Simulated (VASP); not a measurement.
# Ti2Ga (P-6m2) in VASP: further runs, part 2 of 2

VASP 6.6.1.

### Step 4. Single point, PBE

This run uses another cell than the first one, of 17.18 Å³/atom.

INCAR

```
PREC = Accurate ; ENCUT = 500
EDIFF = 1E-6 ; ISMEAR = 0
SIGMA = 0.1 ; LREAL = F
LASPH = T ; NELM = 120
ALGO = Normal ; ISIF = 2
LWAVE = F ; LCHARG = F
GGA = PE ; NBANDS = 26
GGA_COMPAT = F
```

KPOINTS

```
regular mesh
0
Gamma
  6 6 4
```

POSCAR

```
Ti2Ga
1.0
    3.6774497900      0.0000000000      0.0000000000
   -1.8387249000      3.1847649400      0.0000000000
    0.0000000000      0.0000000000      4.3994435800
Ti Ga
2 1
Direct
    0.6666666700      0.3333333300      0.5000000000
    0.3333333300      0.6666666700      0.5000000000
    0.3333333300      0.6666666700      0.0000000000
```

Potentials or basis: VASP PAW PBE potentials, release 64 (Ti_sv, Ga_d).

The run is started by

```sh
$ cat potpaw_PBE.64/Ti_sv/POTCAR potpaw_PBE.64/Ga_d/POTCAR > POTCAR
$ mpirun -np 1 vasp_std > vasp.out
```

OUTCAR:

```text
PREC = Accurate
   ENCUT = 500
   EDIFF = 1E-6
   ISMEAR = 0
   LREAL = F
   LASPH = T
   NELM = 120
   ISIF = 2
   GGA = PE

 ion  position               nearest neighbor table
   1  0.667  0.333  0.500-   2 2.12   2 2.12   2 2.12
   2  0.333  0.667  0.500-   1 2.12   1 2.12   1 2.12   3 2.20   3 2.20
   3  0.333  0.667  0.000-   2 2.20   2 2.20

  LATTYP: Found a hexagonal cell.
 ALAT       =     3.6774497900
 C/A-ratio  =     1.1963300198

  Lattice vectors:

 A1 = (   3.6774497900,   0.0000000000,   0.0000000000)
 A2 = (  -1.8387249000,   3.1847649400,   0.0000000000)
 A3 = (   0.0000000000,   0.0000000000,   4.3994435800)

Analysis of symmetry for initial positions (statically):
=====================================================================
 Subroutine PRICEL returns:
 Original cell was already a primitive cell.

 Routine SETGRP: Setting up the symmetry group for a
 hexagonal supercell.

 Subroutine GETGRP returns: Found 12 space group operations
 (whereof 12 operations were pure point group operations)
 out of a pool of 24 trial point group operations.

The static configuration has the point symmetry D_3h.

Analysis of symmetry for dynamics (positions and initial velocities):
=====================================================================
 Subroutine PRICEL returns:
 Original cell was already a primitive cell.

 Routine SETGRP: Setting up the symmetry group for a
 hexagonal supercell.

 Subroutine GETGRP returns: Found 12 space group operations
 (whereof 12 operations were pure point group operations)
 out of a pool of 24 trial point group operations.

The dynamic configuration has the point symmetry D_3h.

 Subroutine INISYM returns: Found 12 space group operations
 (whereof 12 operations are pure point group operations),
 and found     1 'primitive' translations

[... 109 lines left out ...]
   IALGO  =     38    algorithm
   IMIX   =      4    mixing-type and parameters
     AMIX     =   0.40;   BMIX     =  1.00
     AMIX_MAG =   1.60;   BMIX_MAG =  1.00
  volume/ion in A,a.u.               =      17.18       115.90
  Fermi-wavevector in a.u.,A,eV,Ry     =   1.466003  2.770343 29.241151  2.149164
  Thomas-Fermi vector in A             =   2.581792
   LORBIT       =      0    0 simple, 1 ext, 2 COOP (PROOUT), +10 PAW based schemes
   GGA     = PE    functional components
   LHFCALC =     F    Hartree Fock is set to
   AEXX    =    0.0000 exact exchange contribution
   IVDW    =     0    specifies the selected vdW correction
   LEPSILON=     F    determine dielectric tensor
   LRPA    =     F    only Hartree local field effects (RPA)
 non-spin polarized calculation
 Gauss-broadening in eV      SIGMA  =   0.10
  energy-cutoff  :      500.00
  volume of cell :       51.53
 maximum number of plane-waves:      1336
 NGX is ok and might be reduce to    28
   NGX = 13   NGY = 13   NGZ = 17

 number of electron      37.0000000 magnetization

 Free energy of the ion-electron system (eV)
  ---------------------------------------------------
  ext. energy  EPLUGINS =         0.00000000
  ---------------------------------------------------
  free energy    TOTEN  =       -12.51856053 eV

  energy without entropy =      -12.49661684  energy(sigma->0) =      -12.50758869

 E-fermi :   6.8483     XC(G=0): -11.1276

 val. band max:        6.8170171538   @ k =   0.1667   0.1667   0.0000
 cond. band min:       6.8970390663   @ k =   0.0000   0.0000   0.0000
 fundamental gap:      0.0800219124
 Fermi energy:         6.8483498668

 k-point     1 :       0.0000    0.0000    0.0000
  band No.  band energies     occupation
      1     -49.6690      2.00000
      2     -48.1201      2.00000
      3     -26.8481      2.00000
      4     -26.8481      2.00000
      5     -25.6242      2.00000
      6     -24.5667      2.00000
[... 598 lines left out ...]
     25      10.9302      0.00000
     26      11.6519      0.00000

------------------------ aborting loop because EDIFF is reached ----------------------------------------

  FORCE on cell =-STRESS in cart. coord.  units (eV):
  Direction    XX          YY          ZZ          XY          YZ          ZX
  --------------------------------------------------------------------------------------
  -------------------------------------------------------------------------------------
  Total        5.6114391      5.6114391     17.3602229     -0.0000000      0.0000000      0.0000000
  in kB      174.4869480    174.4869481    539.8138100     -0.0000003      0.0000000      0.0000000
  external PRESSURE =     296.2625687 kB  Pullay stress =       0.0000000 kB

 VOLUME and BASIS-vectors are now :
 -----------------------------------------------------------------------------
  energy-cutoff  :      500.00
  volume of cell :       51.53
      direct lattice vectors                 reciprocal lattice vectors
     3.677449790  0.000000000  0.000000000     0.271927574  0.156997458  0.000000000
    -1.838724900  3.184764940  0.000000000     0.000000000  0.313994916  0.000000000
     0.000000000  0.000000000  4.399443580     0.000000000  0.000000000  0.227301472

 POSITION                                       TOTAL-FORCE (eV/Angst)
 -----------------------------------------------------------------------------------
      1.83872      1.06159      2.19972         0.000000      0.000000      0.000000
     -0.00000      2.12318      2.19972        -0.000000      0.000000      0.000000
     -0.00000      2.12318      0.00000        -0.000000      0.000000      0.000000
 -----------------------------------------------------------------------------------
    total drift:                                0.000012     -0.000007     -0.000000

  FREE ENERGIE OF THE ION-ELECTRON SYSTEM (eV)
  ---------------------------------------------------
  free  energy   TOTEN  =       -12.5185605314 eV

  energy  without entropy=      -12.4966168390  energy(sigma->0) =      -12.50758869
```

OSZICAR:

```text
N       E                     dE             d eps       ncg     rms          rms(c)
DAV:   1     0.381729522410E+03    0.38173E+03   -0.18618E+04  1132   0.213E+03
DAV:   2     0.339103388955E+02   -0.34782E+03   -0.34049E+03  1132   0.516E+02
DAV:   3    -0.949179977918E+01   -0.43402E+02   -0.42266E+02  1758   0.156E+02
DAV:   4    -0.128726092347E+02   -0.33808E+01   -0.33293E+01  1428   0.389E+01
DAV:   5    -0.130790196538E+02   -0.20641E+00   -0.20619E+00  1542   0.737E+00    0.170E+01
DAV:   6    -0.135079210758E+02   -0.42890E+00   -0.12617E+01  1480   0.395E+01    0.122E+01
DAV:   7    -0.126447204424E+02    0.86320E+00   -0.11674E+01  1404   0.281E+01    0.755E+00
DAV:   8    -0.125046229224E+02    0.14010E+00   -0.87868E-01  1420   0.102E+01    0.118E+00
DAV:   9    -0.125196832631E+02   -0.15060E-01   -0.13886E-01  1522   0.284E+00    0.784E-01
DAV:  10    -0.125186241185E+02    0.10591E-02   -0.10426E-02  1582   0.907E-01    0.495E-01
DAV:  11    -0.125188441143E+02   -0.22000E-03   -0.40290E-03  1224   0.590E-01    0.211E-01
DAV:  12    -0.125185393421E+02    0.30477E-03   -0.80596E-04  1606   0.259E-01    0.909E-02
DAV:  13    -0.125185607493E+02   -0.21407E-04   -0.13427E-04  1230   0.863E-02    0.197E-02
DAV:  14    -0.125185597498E+02    0.99950E-06   -0.17048E-05  1650   0.246E-02    0.750E-03
DAV:  15    -0.125185605314E+02   -0.78163E-06   -0.20768E-06  1068   0.112E-02
   1 F= -.12518561E+02 E0= -.12507589E+02  d E =-.219437E-01
```

stdout:

```text
POSCAR found type information on POSCAR TiGa
 POSCAR found :  2 types and       3 ions
 scaLAPACK will be used
 LDA part: xc-table for (Slater+PW92), standard interpolation
 POSCAR, INCAR and KPOINTS ok, starting setup
 FFT: planning ... GRIDC
 FFT: planning ... GRID_SOFT
 FFT: planning ... GRID
 WAVECAR not read
 entering main loop
```

Run time: 38 s. Hardware: 1 thread of Intel Xeon 8481C, shared host; peak memory 0.17 GiB.

What came out:

```yaml
Free_energy: -12.5186 eV
Pressure: 29.6 GPa
Band_gap_on_the_k_mesh: zero (an odd number of electrons rules out a gap without spin polarisation)
```

Levels at points of the mesh, in eV from the Fermi level:
| k point | band 15 | band 16 | band 17 | band 18 | band 19 | band 20 | band 21 | band 22 |
| --- | --- | --- | --- | --- | --- | --- | --- | --- |
| (0.00, 0.00, 0.00) | -1.86 | 0.05 | 0.05 | 0.65 | 0.88 | 0.88 | 2.02 | 2.02 |
| (0.50, 0.00, 0.00) | -3.09 | -1.34 | -0.83 | -0.71 | -0.58 | 1.02 | 1.47 | 2.09 |
| (0.00, 0.00, 0.50) | -3.70 | -1.20 | -0.62 | -0.62 | 1.02 | 1.02 | 2.12 | 2.12 |
| (0.50, 0.00, 0.50) | -2.78 | -2.35 | -1.63 | -1.12 | -0.57 | 1.01 | 2.03 | 2.51 |

Caveat: the stress differs along the axes, from 17 to 54 GPa.

### Step 5. Overview

| spin | cell | gap on the mesh (eV) | pressure (GPa) |
| --- | --- | --- | --- |
| off | a = 4.099, b = 4.099, c = 5.071 Å, angles 90.0, 90.0, 120.0°, 3 atoms | none | 0.2 |
| collinear | a = 4.099, b = 4.099, c = 5.071 Å, angles 90.0, 90.0, 120.0°, 3 atoms | none | 2.1 |
| off | a = 3.677, b = 3.677, c = 4.399 Å, angles 90.0, 90.0, 120.0°, 3 atoms | none | 29.6 |

Alike in all rows: task single point; level PBE; potentials or basis VASP PAW PBE potentials, release 64 (Ti_sv, Ga_d); k mesh 6 × 6 × 4; cutoff (eV) 500; smearing gaussian 0.1 eV.

Caveats: the stress differs along the axes, from 17 to 54 GPa (at least some runs).

Total energies depend on the potentials used, so only differences within one code and one set of settings carry meaning.

The gap in the log of VASP goes by the Fermi energy; the results here count the filled bands.